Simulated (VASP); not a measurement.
# Ga2SeS (P6_3mc) in VASP: notebook

Ga2SeS is run at these levels: PBEsol+D3(BJ); tasks: single point, relaxation of cell and atoms.

Program: VASP 6.6.1. These are calculated values, not measurements. Logs are shortened: lines on timing, memory, paths and dates and some standing lists are left out, and cuts for length are marked.

**1. The cell of the first run**

Symmetry: P6_3mc, No. 186, hexagonal system. Conventional cell: a = 3.693 Å, b = 3.693 Å, c = 16.178 Å, α = 90.00°, β = 90.00°, γ = 120.00°. Within 3.2 Å of Ga (site symmetry 3m) lie 1 Ga at 2.39 Å and 3 S at 2.41 Å. Within 3.2 Å of Ga (site symmetry 3m) lie 1 Ga at 2.39 Å and 3 Se at 2.41 Å. S (site symmetry 3m) has 3 Ga at 2.41 Å within 3.2 Å. Within 3.2 Å of Se (site symmetry 3m) lie 3 Ga at 2.41 Å.

**2. Single point, PBEsol+D3(BJ)**

Input file INCAR:

```
ALGO = Normal
EDIFF = 1E-6
ENCUT = 500
GGA = PS
GGA_COMPAT = F
ISIF = 2
ISMEAR = 0
IVDW = 12
LASPH = T
LCHARG = F
LREAL = F
LWAVE = F
NBANDS = 48
NELM = 120
PREC = Accurate
SIGMA = 0.1
```

Input file KPOINTS:

```
k-points
0
Gamma
  6 6 1
```

Input file POSCAR:

```
Ga2SeS
1.0
    3.6932981200      0.0000000000      0.0000000000
   -1.8466490600      3.1984900000      0.0000000000
    0.0000000000      0.0000000000     16.1783417000
Ga S Se
4 2 2
Direct
    0.3333333300      0.6666666700      0.1761417700
    0.6666666700      0.3333333300      0.6761417700
    0.6666666700      0.3333333300      0.8238582300
    0.3333333300      0.6666666700      0.3238582300
    0.3333333300      0.6666666700      0.6061295400
    0.6666666700      0.3333333300      0.1061295400
    0.6666666700      0.3333333300      0.3938704600
    0.3333333300      0.6666666700      0.8938704600
```

Potentials or basis: VASP PAW PBE potentials, release 64 (Ga_d, S, Se).

Run with:

```console
$ cat potpaw_PBE.64/Ga_d/POTCAR potpaw_PBE.64/S/POTCAR potpaw_PBE.64/Se/POTCAR > POTCAR
$ mpirun -np 1 vasp_std > vasp.out
```

OUTCAR:

```text
EDIFF = 1E-6
   ENCUT = 500
   GGA = PS
   ISIF = 2
   ISMEAR = 0
   IVDW = 12
   LASPH = T
   LREAL = F
   NELM = 120
   PREC = Accurate
 IVDW          = 12

 ion  position               nearest neighbor table
   1  0.333  0.667  0.176-   4 2.39   6 2.41   6 2.41   6 2.41
   2  0.667  0.333  0.676-   3 2.39   5 2.41   5 2.41   5 2.41
   3  0.667  0.333  0.824-   2 2.39   8 2.41   8 2.41   8 2.41
   4  0.333  0.667  0.324-   1 2.39   7 2.41   7 2.41   7 2.41
   5  0.333  0.667  0.606-   2 2.41   2 2.41   2 2.41
   6  0.667  0.333  0.106-   1 2.41   1 2.41   1 2.41
   7  0.667  0.333  0.394-   4 2.41   4 2.41   4 2.41
   8  0.333  0.667  0.894-   3 2.41   3 2.41   3 2.41

  LATTYP: Found a hexagonal cell.
 ALAT       =     3.6932981200
 C/A-ratio  =     4.3804591924

  Lattice vectors:

 A1 = (   3.6932981200,   0.0000000000,   0.0000000000)
 A2 = (  -1.8466490600,   3.1984900000,   0.0000000000)
 A3 = (   0.0000000000,   0.0000000000,  16.1783417000)

Analysis of symmetry for initial positions (statically):
=====================================================================
 Subroutine PRICEL returns:
 Original cell was already a primitive cell.

 Routine SETGRP: Setting up the symmetry group for a
 hexagonal supercell.

 Subroutine GETGRP returns: Found 12 space group operations
 (whereof  6 operations were pure point group operations)
 out of a pool of 24 trial point group operations.

The static configuration has the point symmetry C_3v.
 The point group associated with its full space group is C_6v.

Analysis of symmetry for dynamics (positions and initial velocities):
=====================================================================
 Subroutine PRICEL returns:
 Original cell was already a primitive cell.

 Routine SETGRP: Setting up the symmetry group for a
 hexagonal supercell.

 Subroutine GETGRP returns: Found 12 space group operations
 (whereof  6 operations were pure point group operations)
 out of a pool of 24 trial point group operations.

The dynamic configuration has the point symmetry C_3v.
 The point group associated with its full space group is C_6v.

 Subroutine INISYM returns: Found 12 space group operations
 (whereof  6 operations are pure point group operations),
 and found     1 'primitive' translations

[... 91 lines left out ...]
   NSW    =      0    number of steps for IOM
   IBRION =     -1    ionic relax: 0-MD 1-quasi-New 2-CG
   NFREE  =      0    steps in history (QN), initial steepest desc. (CG)
   ISIF   =      2    stress and relaxation
   ISYM   =      2    0-nonsym 1-usesym 2-fastsym
   POTIM  = 0.5000    time-step for ionic-motion
   TEBEG  =    0.0;   TEEND  =   0.0 temperature during run
   PSTRESS=    0.0 pullay stress
   NELECT =      76.0000    total number of electrons
   NUPDOWN=      -1.0000    fix difference up-down
   EMIN   =  10.00;   EMAX   =-10.00  energy-range for DOS
   EFERMI =   0.00;   METHOD = LEGACY
   ISMEAR =     0;   SIGMA  =   0.10  broadening in eV -4-tet -1-fermi 0-gaus
   EFERMI_NEDOS =   21; number of points for ismear=-14 and -15
   IALGO  =     38    algorithm
   IMIX   =      4    mixing-type and parameters
     AMIX     =   0.40;   BMIX     =  1.00
     AMIX_MAG =   1.60;   BMIX_MAG =  1.00
  volume/ion in A,a.u.               =      23.89       161.21
  Fermi-wavevector in a.u.,A,eV,Ry     =   1.203875  2.274995 19.719144  1.449316
  Thomas-Fermi vector in A             =   2.339617
   LORBIT       =      0    0 simple, 1 ext, 2 COOP (PROOUT), +10 PAW based schemes
   GGA     = PS    functional components
   LHFCALC =     F    Hartree Fock is set to
   AEXX    =    0.0000 exact exchange contribution
   IVDW    =    12    specifies the selected vdW correction
   LEPSILON=     F    determine dielectric tensor
   LRPA    =     F    only Hartree local field effects (RPA)
 non-spin polarized calculation
 Gauss-broadening in eV      SIGMA  =   0.10
  energy-cutoff  :      500.00
  volume of cell :      191.11
 maximum number of plane-waves:      4895
 NGX is ok and might be reduce to    28
   NGX = 13   NGY = 13   NGZ = 59

 number of electron      75.9999993 magnetization

 Free energy of the ion-electron system (eV)
  ---------------------------------------------------
  ext. energy  EPLUGINS =         0.00000000
  ---------------------------------------------------
  free energy    TOTEN  =       -34.46797156 eV

  energy without entropy =      -34.46797156  energy(sigma->0) =      -34.46797156

 E-fermi :   3.5279     XC(G=0):  -9.3280

 val. band max:        3.0570383694   @ k =   0.0000   0.0000   0.0000
 cond. band min:       4.4189979127   @ k =   0.0000   0.0000   0.0000
 fundamental gap:      1.3619595433
 Fermi energy:         3.5279230878

 k-point     1 :       0.0000    0.0000    0.0000
  band No.  band energies     occupation
      1     -11.8957      2.00000
      2     -11.8956      2.00000
      3     -11.7645      2.00000
      4     -11.7645      2.00000
      5     -11.7645      2.00000
      6     -11.7645      2.00000
[... 346 lines left out ...]
     47       9.4714      0.00000
     48       9.4714      0.00000

------------------------ aborting loop because EDIFF is reached ----------------------------------------

 Edisp (eV)   -1.95115

 E8    (eV) :    -1.2671

  FORCE on cell =-STRESS in cart. coord.  units (eV):
  Direction    XX          YY          ZZ          XY          YZ          ZX
  --------------------------------------------------------------------------------------
  -------------------------------------------------------------------------------------
  Total      -3.46511    -3.46511    -1.02685     0.00000     0.00000     0.00000
  in kB     -29.04919   -29.04919    -8.60847     0.00000     0.00000     0.00000
  external pressure =      -22.24 kB  Pullay stress =        0.00 kB

 VOLUME and BASIS-vectors are now :
 -----------------------------------------------------------------------------
  energy-cutoff  :      500.00
  volume of cell :      191.11
      direct lattice vectors                 reciprocal lattice vectors
     3.693298120  0.000000000  0.000000000     0.270760704  0.156323765  0.000000000
    -1.846649060  3.198490000  0.000000000     0.000000000  0.312647531  0.000000000
     0.000000000  0.000000000 16.178341700     0.000000000  0.000000000  0.061811032

 POSITION                                       TOTAL-FORCE (eV/Angst)
 -----------------------------------------------------------------------------------
     -0.00000      2.13233      2.84968        -0.000000      0.000000     -1.062680
      1.84665      1.06616     10.93885         0.000000     -0.000000     -1.062680
      1.84665      1.06616     13.32866        -0.000000      0.000000     -0.181838
     -0.00000      2.13233      5.23949        -0.000000      0.000000     -0.181838
     -0.00000      2.13233      9.80617         0.000000      0.000000      0.733094
      1.84665      1.06616      1.71700        -0.000000      0.000000      0.733094
      1.84665      1.06616      6.37217         0.000000      0.000000      0.511423
     -0.00000      2.13233     14.46134        -0.000000     -0.000000      0.511423
 -----------------------------------------------------------------------------------
    total drift:                                0.000003     -0.000001     -0.000259

  FREE ENERGIE OF THE ION-ELECTRON SYSTEM (eV)
  ---------------------------------------------------
  free  energy   TOTEN  =       -36.4191262785 eV

  energy  without entropy=      -36.4191262785  energy(sigma->0) =      -36.41912628
```

OSZICAR:

```text
N       E                     dE             d eps       ncg     rms          rms(c)
DAV:   1     0.739257894625E+03    0.73926E+03   -0.33515E+04   744   0.220E+03
DAV:   2     0.925973668724E+02   -0.64666E+03   -0.61815E+03   744   0.626E+02
DAV:   3    -0.264607633000E+02   -0.11906E+03   -0.11489E+03   784   0.179E+02
DAV:   4    -0.349975824824E+02   -0.85368E+01   -0.84636E+01   856   0.515E+01
DAV:   5    -0.352659112997E+02   -0.26833E+00   -0.26804E+00   816   0.870E+00    0.101E+01
DAV:   6    -0.345686892512E+02    0.69722E+00   -0.11458E+00   976   0.168E+01    0.632E+00
DAV:   7    -0.344687358113E+02    0.99953E-01   -0.90904E-01   752   0.544E+00    0.953E-01
DAV:   8    -0.344664137798E+02    0.23220E-02   -0.15907E-01   792   0.442E+00    0.747E-01
DAV:   9    -0.344679191948E+02   -0.15054E-02   -0.24499E-02   840   0.215E+00    0.286E-01
DAV:  10    -0.344676376652E+02    0.28153E-03   -0.40970E-03   888   0.995E-01    0.153E-01
DAV:  11    -0.344679305166E+02   -0.29285E-03   -0.20814E-03   784   0.605E-01    0.428E-02
DAV:  12    -0.344679527508E+02   -0.22234E-04   -0.56418E-04   864   0.378E-01    0.682E-02
DAV:  13    -0.344679673047E+02   -0.14554E-04   -0.22554E-04   984   0.128E-01    0.554E-02
DAV:  14    -0.344679721452E+02   -0.48405E-05   -0.28128E-05   736   0.873E-02    0.131E-02
DAV:  15    -0.344679715590E+02    0.58616E-06   -0.70139E-06   768   0.330E-02
   1 F= -.36419126E+02 E0= -.36419126E+02  d E =-.367626E-12
```

stdout:

```text
POSCAR found type information on POSCAR GaS Se
 POSCAR found :  3 types and       8 ions
 scaLAPACK will be used
 -----------------------------------------------------------------------------
|                                                                             |
|                                                                             |
|     You enforced a specific xc type in the INCAR file but a different       |
|     I HOPE YOU KNOW WHAT YOU ARE DOING!                                     |
|                                                                             |
 -----------------------------------------------------------------------------

 LDA part: xc-table for (Slater+PW92), standard interpolation
 POSCAR, INCAR and KPOINTS ok, starting setup
 FFT: planning ... GRIDC
 FFT: planning ... GRID_SOFT
 FFT: planning ... GRID
 WAVECAR not read
 entering main loop
```

Wall time 2.7 min (1 thread of Intel Xeon 8259CL, shared host); peak memory 0.31 GiB.

Results:

```yaml
Free_energy: -36.4191 eV
Pressure: -2.2 GPa
Largest_force: 1.063 eV/Å
Band_gap_on_the_k_mesh: 1.36 eV
Dispersion_energy_per_atom: -0.244 eV
```

Forces in eV/Å, atoms in the order of the input:
```
Ga   0.000  0.000 -1.063
Ga   0.000  0.000 -1.063
Ga   0.000  0.000 -0.182
Ga   0.000  0.000 -0.182
S    0.000  0.000  0.733
S    0.000  0.000  0.733
Se   0.000  0.000  0.511
Se   0.000  0.000  0.511
```

Caveat: the PAW data sets were made with another functional, which shifts forces and pressure a little. A k mesh can miss the band edges.

[end of part 1 of 3]
